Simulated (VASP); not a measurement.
# Te2Mo with r2SCAN: from relaxation to properties, part 4 of 6

What structure and properties does r2SCAN give Te2Mo, and how near are they to the measured ones? The start is a cell from a database of measured crystal structures.

VASP 6.6.1, plane waves and PAW; the level of theory is named at each step.

So far, gap on the k-mesh (eV): step 2 (full relaxation (r2SCAN)) 1.03; step 3 (second relaxation) 1.04; step 6 (total and projected DOS (r2SCAN)) 1.03. The relaxed cell has a = 3.559, c = 14.581 Å (conventional setting).

### Step 7. Zone-centre phonons (r2SCAN)

Level of this step: r2SCAN; plane waves and PAW (Te, Mo_sv) (VASP).

Zone-centre modes test whether the atoms sit at a minimum within this cell. IBRION = 6 takes the force constants from differences of forces between displaced cells, so the forces must be tight.

Contents of INCAR:

```
SYSTEM = Te2Mo
PREC = Accurate
ENCUT = 400
EDIFF = 1E-08
NELM = 100
ISMEAR = 0
SIGMA = 0.05
LREAL = .FALSE.
ALGO = Normal
METAGGA = R2SCAN
LASPH = .TRUE.
NBANDS = 32
LORBIT = 11
LWAVE = .FALSE.
LCHARG = .FALSE.
KPAR = 4
IBRION = 6
NFREE = 2
POTIM = 0.015
ISIF = 2
NSW = 1
```

Contents of POSCAR:

```
Te2Mo
1.0
    3.5590825935      0.0000000000      0.0000000000
   -1.7795412968      3.0822559402      0.0000000000
    0.0000000000      0.0000000000     14.5810404468
Te Mo
4 2
Direct
    0.3333333333      0.6666666667      0.6270511572
    0.6666666667      0.3333333333      0.1270511572
    0.3333333333      0.6666666667      0.8729488428
    0.6666666667      0.3333333333      0.3729488428
    0.3333333333      0.6666666667      0.2500000000
    0.6666666667      0.3333333333      0.7500000000
```

Contents of KPOINTS:

```
Automatic mesh
0
Gamma
14 14 3
0 0 0
```

PAW data sets: Te and Mo_sv (PBE family, release 64).

On the command line:

```sh
$ mpirun -np 4 vasp_std
```

What it wrote:

```text
[... set-up lines as in an earlier step ...]
 entering main loop
       N       E                     dE             d eps       ncg     rms          rms(c)
DAV:   1     0.210607702534E+03    0.21061E+03   -0.24882E+04  3800   0.121E+03
DAV:   2    -0.152402843601E+03   -0.36301E+03   -0.35435E+03  3960   0.310E+02
DAV:   3    -0.171104809634E+03   -0.18702E+02   -0.18493E+02  3808   0.608E+01
DAV:   4    -0.171549850175E+03   -0.44504E+00   -0.44378E+00  3752   0.955E+00
DAV:   5    -0.171564594721E+03   -0.14745E-01   -0.14738E-01  4192   0.164E+00    0.235E+01
DAV:   6    -0.155787567473E+03    0.15777E+02   -0.10768E+01  3512   0.229E+01    0.858E+00
DAV:   7    -0.155733857797E+03    0.53710E-01   -0.25417E+00  3408   0.732E+00    0.474E+00
DAV:   8    -0.155671671894E+03    0.62186E-01   -0.10448E+00  3584   0.502E+00    0.371E+00
DAV:   9    -0.155663122296E+03    0.85496E-02   -0.17151E-01  3848   0.202E+00    0.106E+00
DAV:  10    -0.155658947751E+03    0.41745E-02   -0.60137E-02  3848   0.116E+00    0.485E-01
DAV:  11    -0.155658772527E+03    0.17522E-03   -0.43237E-03  3856   0.303E-01    0.403E-01
DAV:  12    -0.155658748005E+03    0.24521E-04   -0.10102E-03  3680   0.162E-01    0.108E-01
DAV:  13    -0.155658760642E+03   -0.12637E-04   -0.23691E-04  4056   0.827E-02    0.411E-02
DAV:  14    -0.155658768363E+03   -0.77204E-05   -0.45949E-05  3992   0.387E-02    0.130E-02
DAV:  15    -0.155658767857E+03    0.50548E-06   -0.33614E-06  4016   0.103E-02    0.419E-03
DAV:  16    -0.155658767894E+03   -0.36961E-07   -0.66819E-07  3920   0.374E-03    0.114E-03
DAV:  17    -0.155658767906E+03   -0.11511E-07   -0.23335E-08  2880   0.876E-04    0.107E-03
DAV:  18    -0.155658767958E+03   -0.52484E-07   -0.47993E-09  2264   0.438E-04    0.453E-04
DAV:  19    -0.155658767944E+03    0.13940E-07   -0.11484E-09  2136   0.192E-04    0.337E-04
DAV:  20    -0.155658767947E+03   -0.31359E-08   -0.21237E-09  2096   0.246E-04
   1 F= -.15565877E+03 E0= -.15565877E+03  d E =-.779949E-30
 Found     4 degrees of freedom:
 Finite differences POTIM= 0.01500 DOF=   4
 bond charge predicted
       N       E                     dE             d eps       ncg     rms          rms(c)
DAV:   1    -0.155657530816E+03    0.12371E-02   -0.10930E-01 19960   0.120E+00    0.113E-01
DAV:   2    -0.155657984165E+03   -0.45335E-03   -0.24697E-03 22792   0.223E-01    0.502E-02
DAV:   3    -0.155657994723E+03   -0.10559E-04   -0.49700E-05 25376   0.326E-02    0.259E-02
DAV:   4    -0.155658001182E+03   -0.64587E-05   -0.13743E-05 22888   0.221E-02    0.913E-03
DAV:   5    -0.155658001993E+03   -0.81096E-06   -0.16641E-06 22560   0.657E-03    0.199E-03
DAV:   6    -0.155658001973E+03    0.20140E-07   -0.21415E-07 24840   0.260E-03    0.139E-03
DAV:   7    -0.155658001984E+03   -0.11478E-07   -0.96573E-08 21920   0.167E-03    0.476E-04
DAV:   8    -0.155658001985E+03   -0.11578E-08   -0.89836E-09 12688   0.521E-04
   2 F= -.15565800E+03 E0= -.15565800E+03  d E =-.229329E-30
[...]
3 F= -.15565800E+03 E0= -.15565800E+03  d E =-.224957E-30
[...]
4 F= -.15565750E+03 E0= -.15565750E+03  d E =-.377015E-30
[...]
5 F= -.15565720E+03 E0= -.15565720E+03  d E =-.207572E-29
[...]
6 F= -.15565717E+03 E0= -.15565717E+03  d E =-.434771E-31
[...]
7 F= -.15565717E+03 E0= -.15565717E+03  d E =-.105569E-31
[...]
8 F= -.15565634E+03 E0= -.15565634E+03  d E =-.164895E-29
 Finite differences progress:
  Degree of freedom:   4/  4
  Displacement:        1/  2
  Total:               7/  8
 bond charge predicted
       N       E                     dE             d eps       ncg     rms          rms(c)
DAV:   1    -0.155614288674E+03    0.42052E-01   -0.57223E+00  4096   0.165E+01    0.627E-01
DAV:   2    -0.155656188048E+03   -0.41899E-01   -0.18727E-01  4480   0.257E+00    0.172E-01
DAV:   3    -0.155656183719E+03    0.43296E-05   -0.30534E-03  5160   0.336E-01    0.113E-01
DAV:   4    -0.155656255377E+03   -0.71658E-04   -0.66765E-04  4848   0.115E-01    0.547E-02
DAV:   5    -0.155656306168E+03   -0.50791E-04   -0.10003E-04  5352   0.550E-02    0.342E-02
DAV:   6    -0.155656331690E+03   -0.25522E-04   -0.35916E-05  4392   0.317E-02    0.260E-02
DAV:   7    -0.155656340310E+03   -0.86195E-05   -0.73838E-06  4936   0.165E-02    0.131E-02
DAV:   8    -0.155656341096E+03   -0.78650E-06   -0.22563E-06  5336   0.903E-03    0.570E-03
DAV:   9    -0.155656341111E+03   -0.14328E-07   -0.57716E-07  5080   0.423E-03    0.238E-03
DAV:  10    -0.155656341127E+03   -0.16822E-07   -0.47939E-08  4216   0.125E-03    0.129E-03
DAV:  11    -0.155656341113E+03    0.14524E-07   -0.21725E-08  3000   0.951E-04    0.267E-04
DAV:  12    -0.155656341112E+03    0.49022E-09   -0.44632E-09  2376   0.425E-04
   9 F= -.15565634E+03 E0= -.15565634E+03  d E =-.164830E-29
 Finite differences progress:
  Degree of freedom:   4/  4
  Displacement:        2/  2
  Total:               8/  8
```

Elapsed: 40 min, on 4 MPI ranks of Intel Xeon Platinum 8488C (Sapphire Rapids), shared host; peak memory 5.3 GiB.

OUTCAR, selected parts (step 7):

```text
   k-points           NKPTS =     48   k-points in BZ     NKDIM =     48   number of bands    NBANDS=     32

   NELECT =      52.0000    total number of electrons

 E-fermi :   7.5278

 k-point     1 :       0.0000    0.0000    0.0000
  band No.  band energies     occupation
    ...
     22       6.0594      2.00000
     23       6.0594      2.00000
     24       6.3070      2.00000
     25       6.4870      2.00000
     26       7.1449      2.00000
     27      10.1755      0.00000
     28      10.1755      0.00000
     29      10.2483      0.00000
     30      10.2483      0.00000
     31      10.4538      0.00000
    ...

  Total        0.0602301      0.0602301     -0.0020994     -0.0000000      0.0000000      0.0000000
  in kB        0.6032936      0.6032936     -0.0210291     -0.0000000      0.0000000      0.0000000
  external PRESSURE =       0.3951861 kB  Pullay stress =       0.0000000 kB

 POSITION                                       TOTAL-FORCE (eV/Angst)
 -----------------------------------------------------------------------------------
     -0.00000      2.05484      9.14306         0.000000     -0.000000      0.010561
      1.77954      1.02742      1.85254         0.000000      0.000000     -0.154583
     -0.00000      2.05484     12.72850         0.000000      0.000000     -0.008315
      1.77954      1.02742      5.43798         0.000000      0.000000     -0.167012
     -0.00000      2.05484      3.63026        -0.000000     -0.000000      0.323531
      1.77954      1.02742     10.93578        -0.000000      0.000000     -0.004182
 -----------------------------------------------------------------------------------
    total drift:                                0.000000      0.000000      0.000456

  FREE ENERGIE OF THE ION-ELECTRON SYSTEM (eV)
  ---------------------------------------------------
  free  energy   TOTEN  =      -155.6563411123 eV

  energy  without entropy=     -155.6563411123  energy(sigma->0) =     -155.65634111

 Eigenvectors and eigenvalues of the dynamical matrix
 ----------------------------------------------------

   1 f  =    8.737218 THz    54.897560 2PiTHz  291.442221 cm-1    36.134214 meV
             X         Y         Z           dx          dy          dz
     -0.000000  2.054837  9.143058    -0.000000   -0.000000   -0.261400
      1.779541  1.027419  1.852538     0.000000   -0.000000    0.261400
     -0.000000  2.054837 12.728502    -0.000000   -0.000000   -0.261400
      1.779541  1.027419  5.437982     0.000000   -0.000000    0.261400
     -0.000000  2.054837  3.645260     0.000000   -0.000000   -0.602777
      1.779541  1.027419 10.935780    -0.000000    0.000000    0.602777

   2 f  =    8.637923 THz    54.273673 2PiTHz  288.130109 cm-1    35.723565 meV
             X         Y         Z           dx          dy          dz
     -0.000000  2.054837  9.143058    -0.000000    0.000000    0.261284
      1.779541  1.027419  1.852538     0.000000    0.000000    0.261284
     -0.000000  2.054837 12.728502    -0.000000    0.000000    0.261284
      1.779541  1.027419  5.437982     0.000000    0.000000    0.261284
     -0.000000  2.054837  3.645260     0.000000    0.000000   -0.602878
      1.779541  1.027419 10.935780    -0.000000   -0.000000   -0.602878

   3 f  =    7.064557 THz    44.387923 2PiTHz  235.648270 cm-1    29.216649 meV
             X         Y         Z           dx          dy          dz
     -0.000000  2.054837  9.143058     0.086861   -0.246061    0.000000
      1.779541  1.027419  1.852538    -0.086861    0.246061   -0.000000
     -0.000000  2.054837 12.728502     0.086861   -0.246061   -0.000000
      1.779541  1.027419  5.437982    -0.086861    0.246061   -0.000000
     -0.000000  2.054837  3.645260     0.200782   -0.568775   -0.000000
      1.779541  1.027419 10.935780    -0.200782    0.568775   -0.000000

   4 f  =    7.064557 THz    44.387923 2PiTHz  235.648270 cm-1    29.216649 meV
             X         Y         Z           dx          dy          dz
[...]
1.779541  1.027419  5.437982    -0.000000    0.000000    0.500000
     -0.000000  2.054837  3.645260     0.000000    0.000000    0.000000
      1.779541  1.027419 10.935780     0.000000    0.000000    0.000000

   8 f  =    5.202509 THz    32.688330 2PiTHz  173.537031 cm-1    21.515840 meV
             X         Y         Z           dx          dy          dz
     -0.000000  2.054837  9.143058    -0.000000   -0.000000    0.500000
      1.779541  1.027419  1.852538     0.000000    0.000000   -0.500000
     -0.000000  2.054837 12.728502    -0.000000    0.000000   -0.500000
      1.779541  1.027419  5.437982     0.000000   -0.000000    0.500000
     -0.000000  2.054837  3.645260    -0.000000    0.000000    0.000000
      1.779541  1.027419 10.935780     0.000000   -0.000000   -0.000000

   9 f  =    3.548337 THz    22.294860 2PiTHz  118.359786 cm-1    14.674737 meV
             X         Y         Z           dx          dy          dz
     -0.000000  2.054837  9.143058    -0.166437    0.471486    0.000000
      1.779541  1.027419  1.852538    -0.166437    0.471486    0.000000
     -0.000000  2.054837 12.728502     0.166437   -0.471486   -0.000000
      1.779541  1.027419  5.437982     0.166437   -0.471486   -0.000000
     -0.000000  2.054837  3.645260     0.000000    0.000000    0.000000
      1.779541  1.027419 10.935780     0.000000   -0.000000    0.000000

  10 f  =    3.548337 THz    22.294860 2PiTHz  118.359786 cm-1    14.674737 meV
             X         Y         Z           dx          dy          dz
     -0.000000  2.054837  9.143058     0.471486    0.166437   -0.000000
      1.779541  1.027419  1.852538     0.471486    0.166437   -0.000000
     -0.000000  2.054837 12.728502    -0.471486   -0.166437   -0.000000
      1.779541  1.027419  5.437982    -0.471486   -0.166437    0.000000
     -0.000000  2.054837  3.645260    -0.000000    0.000000   -0.000000
      1.779541  1.027419 10.935780    -0.000000   -0.000000   -0.000000

  11 f  =    3.516914 THz    22.097423 2PiTHz  117.311629 cm-1    14.544782 meV
             X         Y         Z           dx          dy          dz
     -0.000000  2.054837  9.143058     0.166440   -0.471485    0.000000
      1.779541  1.027419  1.852538    -0.166440    0.471485    0.000000
     -0.000000  2.054837 12.728502    -0.166440    0.471485   -0.000000
      1.779541  1.027419  5.437982     0.166440   -0.471485   -0.000000
     -0.000000  2.054837  3.645260     0.000000    0.000000   -0.000000
      1.779541  1.027419 10.935780    -0.000000    0.000000   -0.000000

  12 f  =    3.516914 THz    22.097423 2PiTHz  117.311629 cm-1    14.544782 meV
             X         Y         Z           dx          dy          dz
     -0.000000  2.054837  9.143058    -0.471485   -0.166440    0.000000
      1.779541  1.027419  1.852538     0.471485    0.166440    0.000000
     -0.000000  2.054837 12.728502     0.471485    0.166440    0.000000
      1.779541  1.027419  5.437982    -0.471485   -0.166440   -0.000000
     -0.000000  2.054837  3.645260    -0.000000    0.000000    0.000000
      1.779541  1.027419 10.935780     0.000000   -0.000000    0.000000

  13 f  =    0.821896 THz     5.164127 2PiTHz   27.415513 cm-1     3.399089 meV
             X         Y         Z           dx          dy          dz
     -0.000000  2.054837  9.143058    -0.000000   -0.000000    0.426228
      1.779541  1.027419  1.852538     0.000000    0.000000   -0.426228
     -0.000000  2.054837 12.728502    -0.000000   -0.000000    0.426228
      1.779541  1.027419  5.437982     0.000000    0.000000   -0.426228
     -0.000000  2.054837  3.645260     0.000000    0.000000   -0.369675
      1.779541  1.027419 10.935780    -0.000000   -0.000000    0.369675
    [... 42 further lines ...]
      1.779541  1.027419  5.437982    -0.319613    0.281950    0.000000
     -0.000000  2.054837  3.645260    -0.277267    0.244594    0.000000
      1.779541  1.027419 10.935780    -0.277267    0.244594    0.000000

 ELASTIC MODULI CONTR FROM IONIC RELAXATION (kBar)
 Direction    XX          YY          ZZ          XY          YZ          ZX
 --------------------------------------------------------------------------------
 XX        -275.3246   -161.3751   -602.7949      0.0000     -0.0000     -0.0000
 YY        -161.3751   -275.3246   -602.7949      0.0000      0.0000     -0.0000
 ZZ        -602.7949   -602.7949  -1664.1263      0.0000     -0.0000     -0.0000
 XY           0.0000      0.0000      0.0000    -56.9748     -0.0000      0.0000
 YZ          -0.0000      0.0000     -0.0000     -0.0000   -761.3443      0.0000
 ZX          -0.0000     -0.0000     -0.0000      0.0000      0.0000   -761.3430
 --------------------------------------------------------------------------------

[... 8 parts as in an earlier step ...]

[... 8 further parts left out ...]
```

CONTCAR:

```
Te2Mo
   1.00000000000000
     3.5590825934999999    0.0000000000000000    0.0000000000000000
    -1.7795412967999999    3.0822559402000000    0.0000000000000000
     0.0000000000000000    0.0000000000000000   14.5810404467999994
  Te              Mo
     4     2
Direct
     0.3333333332999970    0.6666666667000030    0.6270511572000004
     0.6666666667000030    0.3333333332999970    0.1270511572000004
     0.3333333332999970    0.6666666667000030    0.8729488427999996
     0.6666666667000030    0.3333333332999970    0.3729488427999996
     0.3333333332999970    0.6666666667000030    0.2489712668273071
     0.6666666667000030    0.3333333332999970    0.7500000000000000
```

The last energy, forces, stress and levels in OUTCAR belong to the last displaced cell, not to the cell of POSCAR.

This step gave:

- bands: 32
- irreducible k-points: 48
- pressure of the cell: 0.03340 GPa
- largest force of the cell: 0.009463 eV/Å

Transverse limit, no LO-TO splitting. Modes at Γ, with each element's share of the kinetic energy:

| mode | frequency (cm⁻¹) | symmetry | Te % | Mo % |
| --- | --- | --- | --- | --- |
| 1 | 0.0 | acoustic | 73 | 27 |
| 2 | 0.0 | acoustic | 73 | 27 |
| 3 | 0.0 | acoustic | 73 | 27 |
| 4 | 18.3 | E2g | 73 | 27 |
| 5 | 18.3 | E2g | 73 | 27 |
| 6 | 27.4 | Bg | 73 | 27 |
| 7 | 117.3 | E2u | 100 | 0 |
| 8 | 117.3 | E2u | 100 | 0 |
| 9 | 118.4 | E1g | 100 | 0 |
| 10 | 118.4 | E1g | 100 | 0 |
| 11 | 173.5 | Bu | 100 | 0 |
| 12 | 175.5 | A1g | 100 | 0 |
| 13 | 235.6 | E1u | 27 | 73 |
| 14 | 235.6 | E1u | 27 | 73 |
| 15 | 235.6 | E2g | 27 | 73 |
| 16 | 235.6 | E2g | 27 | 73 |
| 17 | 288.1 | A2u | 27 | 73 |
| 18 | 291.4 | Bg | 27 | 73 |

Displacements in mode 5 (18.3 cm⁻¹), the largest set to 1:
```
Te1  0.35 -1.00  0.00
Te2 -0.35  1.00  0.00
Te3  0.35 -1.00  0.00
Te4 -0.35  1.00  0.00
Mo5 -0.35  1.00  0.00
Mo6  0.35 -1.00  0.00
```

Displacements in mode 10 (118.4 cm⁻¹), the largest set to 1:
```
Te1 -0.35  1.00  0.00
Te2 -0.35  1.00  0.00
Te3  0.35 -1.00  0.00
Te4  0.35 -1.00  0.00
Mo5  0.00  0.00  0.00
Mo6  0.00  0.00  0.00
```

The three acoustic modes come out at zero, and all others are real. By the characters of their eigenvectors the optical modes sort into (cm⁻¹) Raman active: E2g 18, E1g 118, A1g 175, E2g 236; infrared active: E1u 236, A2u 288; silent: Bg 27, E2u 117, Bu 174, Bg 291. B labels carry no number here, since it depends on the setting of the axes. With a centre of inversion no mode is active in both.

(Part 4 of 6 ends here.)

[Lines on the potential files, build, host, timing and source positions are cut from VASP's logs without a mark.]

[Logs are printed without paths, hosts, clocks, repeated set-up lines and the standing remarks that a program may print on its own settings, such as how far it seeks lower states.]

[Hosts, paths, dates, database ids (printed as entryN), source tags and the programs' standing remarks are cut or masked in the printed files.]

[A measured line is paired with the nearest computed mode of its activity, which favours agreement.]

[In band tables of VASP the shares of atoms and orbitals are scaled to a sum of 1 inside the atoms' spheres.]
